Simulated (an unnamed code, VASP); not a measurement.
**Cross-check of CsPbCl3 between VASP and the unnamed code**

Aim: how closely do two programs agree when they are given the same cell, functional and k mesh? The cell is generated by rule, not measured, and may not be a known phase. The cell is taken from a series of runs on this material, whose earlier steps may have relaxed, scaled, displaced or heated it; both programs get it as it stands.

Program: the unnamed code. Level of theory: plane waves, with VASP 6.6.1 beside it; LDA. Results are calculated unless marked as measured.

The structure was built from a prototype and need not be the compound's stable phase.

### Step 1. Starting point

It takes space group Imma (No. 74, orthorhombic). Conventional cell: a = 7.596 Å, b = 10.840 Å, c = 7.935 Å, α = 90.00°, β = 90.00°, γ = 90.00°. Nearest to Cs lie 11 Cl at 3.35 to 4.29 Å. Nearest to Pb lie 6 Cl at 2.80 Å. Cl has 2 Pb at 2.80 Å and 3 Cs at 3.35 to 3.88 Å nearest. Nearest to Cl lie 2 Pb at 2.80 Å and 4 Cs at 3.45 to 4.29 Å. Farther neighbours and most contacts between anions are not listed.

### Step 2. The unnamed code: relaxation of cell and atoms, LDA

The unnamed code runs on its PAW soft_1 files.

The relaxed volume is the usual yardstick between codes: in a stiff, nearly cubic crystal its relative difference is about their pressure difference at one cell divided by the bulk modulus.

input.yaml

```yaml
crystal:
  lattice:
    - [-3.7979193184, 5.4200738006, 3.9675868443]
    - [3.7979193184, -5.4200738006, 3.9675868443]
    - [3.7979193184, 5.4200738006, -3.9675868443]
  atoms:
    - { symbol: Cs, position: [0.7398167321, 0.9898167321, 0.75] }
    - { symbol: Cs, position: [0.2601832679, 0.0101832679, 0.25] }
    - { symbol: Pb, position: [0.0, 0.5, 0.5] }
    - { symbol: Pb, position: [0.5, 0.5, 0.0] }
    - { symbol: Cl, position: [0.8382628499, 0.5882628499, 0.25] }
    - { symbol: Cl, position: [0.1617371501, 0.4117371501, 0.75] }
    - { symbol: Cl, position: [0.3000065769, 0.5, 0.3000065769] }
    - { symbol: Cl, position: [0.6999934231, 0.5, 0.6999934231] }
    - { symbol: Cl, position: [0.6999934231, 0.0, 0.1999934231] }
    - { symbol: Cl, position: [0.3000065769, 0.0, 0.8000065769] }
kpoints:
  mp_grid: { grid: [8, 8, 8] }
hamiltonian:
  xc: lda
  pseudopotentials: { kind: paw, paw: { folder: soft_1 }, xc_functional: pbe }
scf:
  occupations: { method: fixed }
output:
  forces: true
  stress: true
  eigenvalues: true
relax:
  adjacent_minimum: "off"
  f_tol: 0.001
  max_steps: 60
  cell: { stress_tol: 0.01 }
```

The run is started by

```
$ dft run input.yaml --threads 4 --pin off --max-ram 16384MiB --backend cpu --events-out ev --progress --plain --runs-dir out
```

Numbers of over 12 decimals in the logs are rounded to 6 here.

What it wrote:

```text
Engine: dft, x86_64-unknown-linux-gnu
Pseudopotentials: kind: paw
Pseudopotential: Cs, paw, valence charge 9, recommended cutoff 420 eV (normal), soft_1/Cs.paw
Pseudopotential: Pb, paw, valence charge 14, recommended cutoff 420 eV (normal), soft_1/Pb.paw
Pseudopotential: Cl, paw, valence charge 7, recommended cutoff 420 eV (normal), soft_1/Cl.paw
Functional definition: SPW92
  exchange = slater_x
  correlation = pw_c
Crystal: 10 atoms, lattice volume = 326.691 Å³
Basis set: ecut = 420 eV, 6379 PW (Γ)
Bands: 54, of which v1, the nominal top of the filled ones, is band 44 counted from 1 (43 counted from 0)
Symmetry: 8 space group operations
Space group: Imma (ITA 74), of the structure as read, at distance tolerance 6.9e-5 Å
k-points: 95 of 512
Non-local potential: Cs, projectors of the file, l = 0: 3, l = 1: 2, l = 2: 2, l = 3: 2
Non-local potential: Pb, projectors of the file, l = 0: 2, l = 1: 2, l = 2: 2, l = 3: 1
Non-local potential: Cl, projectors of the file, l = 0: 2, l = 1: 2, l = 2: 1
PAW form: soft (Blöchl's): semilocal exchange-correlation on the pseudo side does not see the compensation charge
PAW frozen core: Cs, regenerated for the run's functional, and the local potential with it (the file was generated under x = pbe(κ = 0.804, μ = 0.219515), c = pbe(β = 0.066725))
PAW frozen core: Pb, regenerated for the run's functional, and the local potential with it (the file was generated under x = pbe(κ = 0.804, μ = 0.219515), c = pbe(β = 0.066725))
PAW frozen core: Cl, regenerated for the run's functional, and the local potential with it (the file was generated under x = pbe(κ = 0.804, μ = 0.219515), c = pbe(β = 0.066725))
PAW one-centre angular grid: Cs, 194 points (default); XC on 64 Gauss nodes
PAW one-centre angular grid: Pb, 590 points (default); XC on 64 Gauss nodes
PAW one-centre angular grid: Cl, 110 points (default); XC on 64 Gauss nodes
Initial density: superposition of atomic densities (chi_scale 0.1, normalization cell, long waves kept (reshape's long-wave potential 0.00 eV rms))
Initial wavefunctions: pseudopotential atomic-orbital guess
Functional: x = slater, c = lda
SCF iter   1: F=—  HF=-40500.281307 eV  |F-HF|=—  |Δ(HF+E_count)|=         —  Δρ=2.59e-2  dr2=5.51e0  ethr=3.10e-3  ⟨swp⟩=5.9  Hψ=19272  notcnv=0  defer=675
preconditioner: auto → Resta (q_TF=auto, 2.193 Å⁻¹)  ε∞=3.1  [insulator: Δε(μ)=1.653 eV  Ē_g=12.866 eV  n_scr=58 (ndim 8)  ℏωp=18.8 eV  f_vac=0.005  ε∞_Penn≈3.1]
SCF iter   2: F=—  HF=-40498.399364 eV  |F-HF|=—  |Δ(HF+E_count)|=    1.88e0  Δρ=1.16e-2  dr2=1.59e0  ethr=3.10e-3  ⟨swp⟩=3.6  Hψ=9424  notcnv=0  defer=712
SCF iter   3: F=—  HF=-40497.619075 eV  |F-HF|=—  |Δ(HF+E_count)|=   7.80e-1  Δρ=3.51e-3  dr2=1.07e-1  ethr=1.81e-3  ⟨swp⟩=4.1  Hψ=9744  notcnv=0  defer=728
SCF iter   4: F=—  HF=-40497.572109 eV  |F-HF|=—  |Δ(HF+E_count)|=   4.70e-2  Δρ=1.22e-3  dr2=6.66e-3  ethr=1.21e-4  ⟨swp⟩=3.3  Hψ=9028  notcnv=0  defer=742
SCF iter   5: F=—  HF=-40497.571514 eV  |F-HF|=—  |Δ(HF+E_count)|=   5.95e-4  Δρ=1.97e-4  dr2=1.42e-4  ethr=7.57e-6  ⟨swp⟩=3.7  Hψ=7798  notcnv=0  defer=760
SCF iter   6: F=—  HF=-40497.571597 eV  |F-HF|=—  |Δ(HF+E_count)|=   8.36e-5  Δρ=2.92e-5  dr2=3.52e-6  ethr=1.62e-7  ⟨swp⟩=2.3  Hψ=7497  notcnv=0  defer=760
SCF iter   7: F=—  HF=-40497.571521 eV  |F-HF|=—  |Δ(HF+E_count)|=   7.67e-5  Δρ=7.48e-6  dr2=3.06e-7  ethr=4.00e-9  ⟨swp⟩=2.0  Hψ=7600  notcnv=0  defer=722
SCF iter   8: F=-40497.571521 eV  HF=-40497.571521 eV  |F-HF|=1.51e-8  |Δ(HF+E_count)|=   5.72e-8  Δρ=2.97e-6  dr2=4.52e-8  ethr=1.14e-10  ⟨swp⟩=18.9  Hψ=35273  notcnv=0
SCF 1 converged in 8 iterations: F = -40497.571521 eV  dr2 = 4.52e-8
  greatest PAW one-centre occupation: 0.983 electrons in one spin orbital (limit 2), on the Pb atom at site 2 (counted from 0), in its partial waves of l = 2
relax step   1: F+E_penalty+E_count = -40497.57152064 eV  Δ(F+E_penalty+E_count) = +0.000e0 eV  max|allowed force component| = 9.579e-4 eV/Å  Δτ_max = 0.0000 Å  P = -0.001 GPa  Ω = 326.691 Å³  (8 SCF iters, dr2 threshold 1.00e-7 eV, accepted)
Initial density: handed on by an earlier stage of this run
Initial wavefunctions: pseudopotential atomic-orbital guess (no wavefunctions were taken with the density)
iter 1 solved again at ethr=8.82e-8 eV; its pass at ethr=3.10e-3 eV (dr2=7.76e-5 eV) is discarded
SCF iter   1: F=—  HF=-40497.571597 eV  |F-HF|=—  |Δ(HF+E_count)|=         —  Δρ=3.04e-6  dr2=4.58e-8  ethr=8.82e-8  ⟨swp⟩=4.0  Hψ=35838  notcnv=0  defer=760
preconditioner: auto → Resta (q_TF=auto, 2.193 Å⁻¹)  ε∞=3.1  [insulator: Δε(μ)=1.978 eV  Ē_g=13.121 eV  n_scr=58 (ndim 8)  ℏωp=18.8 eV  f_vac=0.043  ε∞_Penn≈3.1]
SCF iter   2: F=—  HF=-40497.571521 eV  |F-HF|=—  |Δ(HF+E_count)|=   7.64e-5  Δρ=1.19e-6  dr2=1.04e-8  ethr=5.21e-11  ⟨swp⟩=3.0  Hψ=9812  notcnv=0  defer=759
SCF iter   3: F=—  HF=-40497.571521 eV  |F-HF|=—  |Δ(HF+E_count)|=   2.42e-9  Δρ=5.25e-7  dr2=2.61e-9  ethr=1.18e-11  ⟨swp⟩=2.7  Hψ=7481  notcnv=0  defer=759
SCF iter   4: F=—  HF=-40497.571521 eV  |F-HF|=—  |Δ(HF+E_count)|=  8.66e-10  Δρ=1.61e-7  dr2=1.96e-10  ethr=2.97e-12  ⟨swp⟩=2.2  Hψ=7113  notcnv=0  defer=759
SCF iter   5: F=—  HF=-40497.571521 eV  |F-HF|=—  |Δ(HF+E_count)|=    0.00e0  Δρ=4.84e-8  dr2=9.52e-12  ethr=1.00e-12  ⟨swp⟩=1.1  Hψ=4688  notcnv=0  defer=759
SCF iter   6: F=-40497.571521 eV  HF=-40497.571521 eV  |F-HF|=7.28e-12  |Δ(HF+E_count)|=  1.46e-11  Δρ=1.34e-8  dr2=4.11e-13  ethr=1.00e-12  ⟨swp⟩=19.7  Hψ=39612  notcnv=0
SCF 2 converged in 6 iterations: F = -40497.571521 eV  dr2 = 4.11e-13
  greatest PAW one-centre occupation: 0.983 electrons in one spin orbital (limit 2), on the Pb atom at site 3 (counted from 0), in its partial waves of l = 2
relax step   2: F+E_penalty+E_count = -40497.57152065 eV  Δ(F+E_penalty+E_count) = -1.410e-8 eV  max|allowed force component| = 9.531e-4 eV/Å  Δτ_max = 0.0000 Å  P = -0.002 GPa  Ω = 326.691 Å³  stress off target by 2.17e-3 GPa  SCF on the basis re-selected at this cell (its energy is not comparable with the rows above)  (6 SCF iters)
basis re-selected at this cell: Δ(F+E_penalty+E_count) = -1.410e-8 eV, ΔP = -0.000 GPa vs the last step (what re-selecting the basis moved, of the pressure what is left beyond the Pulay correction that the steps carried, after the strain that the cell walked since its last selection, with what the two solves' SCF thresholds leave and, on support functions, any second-order correction that the steps lacked; it is no m [...]
SCF converged after 6 iterations
Free energy (F): -40497.571521 eV
Harris-Foulkes:  -40497.571521 eV  (|F-HF|=7.28e-12)
Internal energy: -40497.571521 eV  (E = F + TS)
E sigma→0 (E₀):  -40497.571521 eV
Fermi energy:    4.241473 eV
--- Per-component energies (eV) ---
  E_band       = -433.898819
  E_kinetic    = 1790.557496
  E_local      = -4911.459574  (includes V_loc(G=0)·N_el)
  E_nonlocal   = 866.425719
  E_hartree    = 1825.120353
  E_xc         = -1406.559590
  E_vxc        = -1254.292743  (∫ρ·V_xc dr)
  E_paw        = -33715.230144  (= ΣΔE_a)
  E_vpaw       = -575.371098  (= ΣTr[D̂ρ^β])
  E_aug_tail   = 0.000660  (compensation charges beyond the density's cutoff)
  E_ewald      = -4947.955263
  E_core_change = 1.528823  (= ΣΔE_core)
  E_smearing   = -0.000000  (= −TS)
  E_closure    = 0.000000  (closes the sum)
  Σ components = -40497.571521   (vs F -40497.571521, Δ=0.00e0)
--- Forces (eV/Å), atoms counted from 1 ---
  atom   1  Cs    -0.00000000    -0.00000000    -0.00058385
  atom   2  Cs     0.00000000     0.00000000     0.00058385
  atom   3  Pb     0.00000000     0.00000000    -0.00000000
  atom   4  Pb     0.00000000    -0.00000000     0.00000000
  atom   5  Cl     0.00000000    -0.00000000     0.00095307
  atom   6  Cl    -0.00000000     0.00000000    -0.00095307
  atom   7  Cl     0.00000000    -0.00029679    -0.00000000
  atom   8  Cl    -0.00000000     0.00029679     0.00000000
  atom   9  Cl    -0.00000000     0.00029679    -0.00000000
  atom  10  Cl     0.00000000    -0.00029679     0.00000000
  max |Σ_I F_I| component: 2.17e-19 eV/Å
--- Stress (GPa, compression-positive) ---
       -0.001218       0.000000       0.000000
        0.000000      -0.001193      -0.000000
        0.000000      -0.000000      -0.002173
  P = ⅓ Tr σ = -0.0015 GPa (-0.015 kbar)
--- Band table (eV; the first three rows and the last of 95) ---
  k-point 0: bands = [... 40 lower, 2.0288, 2.1304, 2.1775, 4.2415, 6.2198, 6.3541, 6.3861, 7.8481, ... 6 higher]
  k-point 1: bands = [... 40 lower, 2.0059, 2.0798, 2.2137, 4.0278, 6.3936, 6.5275, 6.5538, 7.9644, ... 6 higher]
  k-point 2: bands = [... 40 lower, 1.9945, 1.9955, 2.2699, 3.5542, 6.7922, 6.9879, 7.0019, 8.2307, ... 6 higher]
  k-point 94: bands = [... 40 lower, 1.8514, 2.1828, 2.6207, 3.4120, 6.6947, 6.8173, 7.2493, 9.0661, ... 6 higher]
--- Relaxed structure (1 steps of the walk, 1 accepted, 1 SCFs on fresh bases) ---
  F+E_penalty+E_count = -40497.57152065 eV   max|allowed force component| = 9.531e-4 eV/Å   (the final SCF, on the basis selected at the relaxed cell)
  cell:  # Å, volume = 326.6911 Å³
    - [-3.7979193184, 5.4200738006, 3.9675868443]
    - [3.7979193184, -5.4200738006, 3.9675868443]
    - [3.7979193184, 5.4200738006, -3.9675868443]
  atoms:
    - { symbol: Cs, position: [0.7398167321, 0.9898167321, 0.75] }
    - { symbol: Cs, position: [0.260183, 0.010183, 0.250000] }
    - { symbol: Pb, position: [0.0, 0.5, 0.5] }
    - { symbol: Pb, position: [0.500000, 0.500000, 0.0] }
    - { symbol: Cl, position: [0.8382628499, 0.5882628499, 0.250000] }
    - { symbol: Cl, position: [0.161737, 0.4117371501, 0.75] }
    - { symbol: Cl, position: [0.300007, 0.5, 0.3000065769] }
    - { symbol: Cl, position: [0.6999934231, 0.5, 0.6999934231] }
    - { symbol: Cl, position: [0.699993, 5.551115123125783e-17, 0.199993] }
    - { symbol: Cl, position: [0.300007, -5.551115123125783e-17, 0.800007] }
```

The job ended after 47 s (4 threads of Intel Xeon Platinum 8259CL at 2.50GHz (Skylake/Cascade Lake), shared host; peak memory 1.6 GiB).

In the SCF lines HF is the Harris–Foulkes energy and dr2 the Hartree energy of the density residual, in eV; the loop may stop once dr2 is under the threshold and the program's other checks hold. Hψ counts applications of the Hamiltonian.

(Part 1 of 2 ends here.)

[Lines on the potential files, build, host, timing and source positions are cut from VASP's logs without a mark.]

[Logs are printed without paths, hosts, clocks, repeated set-up lines and the standing remarks that a program may print on its own settings, such as how far it seeks lower states.]

[Hosts, paths, dates, database ids (printed as entryN), source tags and the programs' standing remarks are cut or masked in the printed files.]

[VASP runs that did not converge can be left out without a line of their own.]
